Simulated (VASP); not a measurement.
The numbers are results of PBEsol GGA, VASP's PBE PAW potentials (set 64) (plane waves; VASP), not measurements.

A VASP calculation is set up with these files.

POSCAR:
```
Al
1
    0.0000000000     2.0059771769     2.0059771769
    2.0059771769     0.0000000000     2.0059771769
    2.0059771769     2.0059771769     0.0000000000
Al
1
Direct
  0.0000000000   0.0000000000   0.0000000000
```

### INCAR
```
# general
SYSTEM  =  Al
PREC    =  Accurate
ENCUT   =  520   # plane-wave cut-off (eV)
LREAL   =  .FALSE.   # projection in real space or not
LASPH   =  .TRUE.   # aspherical one-centre terms
ICHARG  =  11   # fixed density

# electronic loop
EDIFF   =  1E-7   # SCF stop (eV)
NELM    =  100
ALGO    =  Normal   # blocked Davidson

# smearing
ISMEAR  =  0
SIGMA   =  0.05

# functional
GGA     =  PS   # PBEsol

# output
LWAVE   =  .FALSE.
LCHARG  =  .FALSE.
LORBIT  =  11   # lm-projected
```

KPOINTS:
```
k-points along high-symmetry lines
15
Line-mode
Reciprocal
  0.000000   0.000000   0.000000 ! GAMMA
  0.500000   0.000000   0.500000 ! X

  0.500000   0.000000   0.500000 ! X
  0.625000   0.250000   0.625000 ! U

  0.375000   0.375000   0.750000 ! K
  0.000000   0.000000   0.000000 ! GAMMA

  0.000000   0.000000   0.000000 ! GAMMA
  0.500000   0.500000   0.500000 ! L

  0.500000   0.500000   0.500000 ! L
  0.500000   0.250000   0.750000 ! W

  0.500000   0.250000   0.750000 ! W
  0.500000   0.000000   0.500000 ! X
```

POTCAR, in this order: Al (PBE.64 set). Program: vasp_std. Read from the step before: CHGCAR.

What VASP printed:

**OSZICAR**
```
       N       E                     dE             d eps       ncg     rms          rms(c)
DAV:   1    -0.143545646798E+01   -0.14355E+01   -0.82911E+02   945   0.310E+02
DAV:   2    -0.372209060368E+01   -0.22866E+01   -0.21765E+01  1130   0.309E+01
DAV:   3    -0.374242297846E+01   -0.20332E-01   -0.20260E-01  1280   0.364E+00
DAV:   4    -0.374249732302E+01   -0.74345E-04   -0.74343E-04  1290   0.208E-01
DAV:   5    -0.374249768626E+01   -0.36324E-06   -0.36316E-06  1305   0.110E-02
DAV:   6    -0.374249769168E+01   -0.54200E-08   -0.49126E-08  1325   0.108E-03
   1 F= -.37424977E+01 E0= -.37415950E+01  d E =-.180536E-02
```

OUTCAR:
```
 val. band max:        7.2717337562   @ k =   0.5000   0.1429   0.6429

 cond. band min:       7.3069366266   @ k =   0.5000   0.2500   0.7500



 k-point     1 :       0.0000    0.0000    0.0000
  band No.  band energies     occupation
      1      -3.1024      2.00000
      2      20.8948      0.00000
      3      20.8948      0.00000
      4      20.8948      0.00000
      5      22.5520      0.00000

 k-point     2 :       0.0357    0.0000    0.0357
  band No.  band energies     occupation
      1      -3.0556      2.00000
      2      20.3768      0.00000
      3      20.3768      0.00000
      4      20.5372      0.00000
      5      22.4363      0.00000

 k-point     3 :       0.0714    0.0000    0.0714
  band No.  band energies     occupation
      1      -2.9149      2.00000
      2      19.5060      0.00000
      3      19.5060      0.00000
      4      19.7498      0.00000
      5      22.1160      0.00000

 k-point     4 :       0.1071    0.0000    0.1071
  band No.  band energies     occupation
      1      -2.6809      2.00000
      2      18.6343      0.00000
      3      18.6343      0.00000
      4      18.8504      0.00000
      5      21.6519      0.00000

 k-point     5 :       0.1429    0.0000    0.1429
  band No.  band energies     occupation
      1      -2.3539      2.00000
      2      17.8181      0.00000
      3      17.8181      0.00000
      4      17.9619      0.00000
      5      21.1064      0.00000

 k-point     6 :       0.1786    0.0000    0.1786
  band No.  band energies     occupation
      1      -1.9347      2.00000
      2      17.0718      0.00000
      3      17.0718      0.00000
      4      17.1281      0.00000
      5      20.1490      0.00000

 k-point     7 :       0.2143    0.0000    0.2143
  band No.  band energies     occupation
      1      -1.4240      2.00000
      2      16.3672      0.00000
      3      16.4008      0.00000
      4      16.4008      0.00000
...
```

The density is held fixed in this step, so its total energy and stress have no physical meaning. Al is a metal: the band maximum and minimum printed above are only the highest filled and lowest empty levels among the k-points on these lines, not the edges of a gap. The filling, too, is set from these points alone, so it doesn't give the true Fermi level.

The compound is Al in the fcc structure. It was relaxed first.
